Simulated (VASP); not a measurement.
Level of theory: PBE GGA, VASP's PBE PAW potentials (set 64) (plane waves; VASP 6.6.1).

A VASP calculation is set up with these files.

**KPOINTS**
```
Automatic mesh
0
Gamma
6 6 1
0 0 0
```

INCAR:
```
SYSTEM=SrTiO3 on BaTiO3
PREC=Normal; ENCUT=450; LREAL=Auto
LASPH=.TRUE.; SYMPREC=1E-4
EDIFF=1E-6; NELM=100; NELMIN=4
ALGO=Normal; LMAXMIX=4
ISMEAR=1; SIGMA=0.1
GGA=PE
LWAVE=.FALSE.; LCHARG=.FALSE.; LORBIT=11
LVHAR=.TRUE.
DIPOL=0.5 0.5 0.5
LDIPOL=.TRUE.; IDIPOL=3
```

### POSCAR
```
SrTiO3 on BaTiO3
1
    3.9050000000     0.0000000000     0.0000000000
    0.0000000000     3.9050000000     0.0000000000
    0.0000000000     0.0000000000    29.0575000000
Ti O Ba Sr
4 12 2 2
Direct
  0.5000000000   0.5000000000   0.2585582126
  0.5000000000   0.5000000000   0.3975823701
  0.5000000000   0.5000000000   0.5399749511
  0.5000000000   0.5000000000   0.6784037423
  0.0000000000   0.5000000000   0.2537566095
  0.5000000000   0.0000000000   0.2537566095
  0.0000000000   0.5000000000   0.3967805154
  0.5000000000   0.5000000000   0.3250915524
  0.5000000000   0.0000000000   0.3967805154
  0.5000000000   0.5000000000   0.4676116484
  0.0000000000   0.5000000000   0.5403933329
  0.5000000000   0.0000000000   0.5403933329
  0.0000000000   0.5000000000   0.6768478483
  0.5000000000   0.5000000000   0.6076696625
  0.5000000000   0.0000000000   0.6768478483
  0.5000000000   0.5000000000   0.7452382628
  0.0000000000   0.0000000000   0.3221605335
  0.0000000000   0.0000000000   0.4672322868
  0.0000000000   0.0000000000   0.6058224727
  0.0000000000   0.0000000000   0.7375946926
```

POTCAR, in this order: Ti O Ba_sv Sr_sv (PBE.64 set). Program: vasp_std. Read from the step before: WAVECAR.

What VASP printed:

OSZICAR:
```
       N       E                     dE             d eps       ncg     rms          rms(c)
DAV:   1    -0.156401173291E+03   -0.15640E+03   -0.79198E-03  2308   0.126E+00    0.159E-01
DAV:   2    -0.156396715096E+03    0.44582E-02   -0.79932E-03  2156   0.118E+00    0.133E-01
DAV:   3    -0.156396461384E+03    0.25371E-03   -0.20823E-03  2008   0.235E-01    0.480E-02
DAV:   4    -0.156396487316E+03   -0.25932E-04   -0.61158E-04  1968   0.100E-01    0.229E-02
DAV:   5    -0.156396481008E+03    0.63071E-05   -0.10387E-04  2224   0.108E-01    0.318E-02
DAV:   6    -0.156396542105E+03   -0.61097E-04   -0.10856E-04  2188   0.157E-01    0.345E-02
DAV:   7    -0.156396475572E+03    0.66533E-04   -0.27706E-05  2176   0.615E-02    0.167E-02
DAV:   8    -0.156396460441E+03    0.15131E-04   -0.11192E-05  2064   0.368E-02    0.746E-03
DAV:   9    -0.156396464879E+03   -0.44381E-05   -0.17033E-05  1812   0.136E-02    0.577E-03
DAV:  10    -0.156396464721E+03    0.15730E-06   -0.57548E-07  1032   0.941E-03
   1 F= -.15639646E+03 E0= -.15639628E+03  d E =-.548922E-03
```

### OUTCAR
```
------------------------ aborting loop because EDIFF is reached ----------------------------------------
  FORCE on cell =-STRESS in cart. coord.  units (eV):
  Direction    XX          YY          ZZ          XY          YZ          ZX
  --------------------------------------------------------------------------------------
  Total        7.6940526      7.6940526     -1.8260815      0.0000000      0.0000000      0.0000000
  in kB       27.8205307     27.8205307     -6.6028346      0.0000000      0.0000000      0.0000000
  external PRESSURE =      16.3460756 kB  Pullay stress =       0.0000000 kB
  volume of cell :      443.10
      direct lattice vectors                 reciprocal lattice vectors
     3.905000000  0.000000000  0.000000000     0.256081946  0.000000000  0.000000000
     0.000000000  3.905000000  0.000000000     0.000000000  0.256081946  0.000000000
     0.000000000  0.000000000 29.057500000     0.000000000  0.000000000  0.034414523
 POSITION                                       TOTAL-FORCE (eV/Angst)
 -----------------------------------------------------------------------------------
      1.95250      1.95250      7.51306        -0.000000      0.000000     -0.011170
      1.95250      1.95250     11.55275        -0.000000      0.000000      0.007414
      1.95250      1.95250     15.69032         0.000000      0.000000      0.009718
      1.95250      1.95250     19.71272        -0.000000      0.000000     -0.008943
      0.00000      1.95250      7.37353        -0.000000      0.000000      0.005239
      1.95250      0.00000      7.37353        -0.000000      0.000000      0.005239
      0.00000      1.95250     11.52945        -0.000000     -0.000000      0.004968
      1.95250      1.95250      9.44635        -0.000000      0.000000     -0.018928
      1.95250      0.00000     11.52945        -0.000000      0.000000      0.004968
      1.95250      1.95250     13.58763        -0.000000      0.000000     -0.005342
      0.00000      1.95250     15.70248        -0.000000      0.000000     -0.013240
      1.95250      0.00000     15.70248         0.000000      0.000000     -0.013240
      0.00000      1.95250     19.66751        -0.000000     -0.000000     -0.007077
      1.95250      1.95250     17.65736        -0.000000     -0.000000     -0.010259
      1.95250      0.00000     19.66751        -0.000000      0.000000     -0.007077
      1.95250      1.95250     21.65476        -0.000000     -0.000000      0.004204
      0.00000      0.00000      9.36118         0.000000      0.000000      0.000694
      0.00000      0.00000     13.57660         0.000000     -0.000000      0.029751
      0.00000      0.00000     17.60369        -0.000000      0.000000      0.008716
      0.00000      0.00000     21.43266        -0.000000     -0.000000      0.014367
 -----------------------------------------------------------------------------------
    total drift:                                0.000000      0.000000     -0.007286
  FREE ENERGIE OF THE ION-ELECTRON SYSTEM (eV)
  ---------------------------------------------------
  free  energy   TOTEN  =      -156.3964647215 eV

  energy  without entropy=     -156.3959157999  energy(sigma->0) =     -156.39628175

 total charge

# of ion       s       p       d       tot
------------------------------------------
    1        0.523   0.958   2.592   4.073
    2        0.539   1.040   2.579   4.157
    3        0.556   1.074   2.622   4.253
    4        0.575   1.109   2.676   4.360
    5        1.581   3.429   0.000   5.010
    6        1.581   3.429   0.000   5.010
    7        1.580   3.469   0.000   5.048
    8        1.575   3.464   0.000   5.039
    9        1.580   3.469   0.000   5.048
   10        1.573   3.453   0.000   5.026
   11        1.578   3.478   0.000   5.055
   12        1.578   3.478   0.000   5.055
   13        1.576   3.488   0.000   5.064
   14        1.573   3.459   0.000   5.032
   15        1.576   3.488   0.000   5.064
   16        1.571   3.394   0.000   4.966
   17        2.010   5.653   0.356   8.019
   18        2.009   5.654   0.341   8.003
   19        1.998   5.790   0.195   7.983
   20        2.001   5.778   0.210   7.990
--------------------------------------------------
tot         29.133  68.552  11.571 109.257
```
(Selected blocks of OUTCAR.)

File OUTCAR:
```
 val. band max:        0.4243353299   @ k =   0.5000   0.5000   0.0000

 cond. band min:       0.5274848788   @ k =   0.0000   0.0000   0.0000


 Fermi energy:         0.4759002795

 k-point     1 :       0.0000    0.0000    0.0000
  band No.  band energies     occupation
      1     -34.6497      2.00000
      2     -33.8595      2.00000
      3     -25.7318      2.00000
      4     -25.3007      2.00000
      5     -18.9272      2.00000
      6     -18.4012      2.00000
      7     -17.9766      2.00000
      8     -17.7728      2.00000
      9     -17.4233      2.00000
     10     -17.2546      2.00000
     11     -17.1629      2.00000
     12     -17.1330      2.00000
     13     -16.9403      2.00000
     14     -16.8604      2.00000
     15     -16.7894      2.00000
     16     -16.5458      2.00000
     17     -16.5458      2.00000
     18     -16.3839      2.00000
     19     -16.1377      2.00000
     20     -15.8166      2.00000
     21     -15.8166      2.00000
     22     -15.5628      2.00000
     23     -10.8315      2.00000
     24     -10.8189      2.00000
     25     -10.8189      2.00000
     26     -10.4399      2.00000
     27     -10.4399      2.00000
     28     -10.2254      2.00000
     29      -4.6714      2.00000
     30      -4.1997      2.00000
     31      -4.1241      2.00000
     32      -4.1241      2.00000
     33      -3.7614      2.00000
     34      -3.7614      2.00000
     35      -3.7090      2.00000
     36      -3.6141      2.00000
     37      -3.3220      2.00000
     38      -3.3220      2.00000
     39      -3.0433      2.00000
     40      -2.9406      2.00000
     41      -2.7667      2.00000
     42      -2.7667      2.00000
     43      -2.6393      2.00000
     44      -2.4205      2.00000
     45      -2.4205      2.00000
     46      -2.3304      2.00000
     47      -2.3304      2.00000
     48      -2.3032      2.00000
     49      -2.2917      2.00000
     50      -2.2546      2.00000
     51      -2.2546      2.00000
...
```

At this cut-off the stress carries a Pulay error, which pulls relaxed volumes low. Unless said otherwise, spin-orbit coupling is left out, though it shifts the bands of the heavy elements here.

The cell is a stack of two materials on one in-plane lattice.
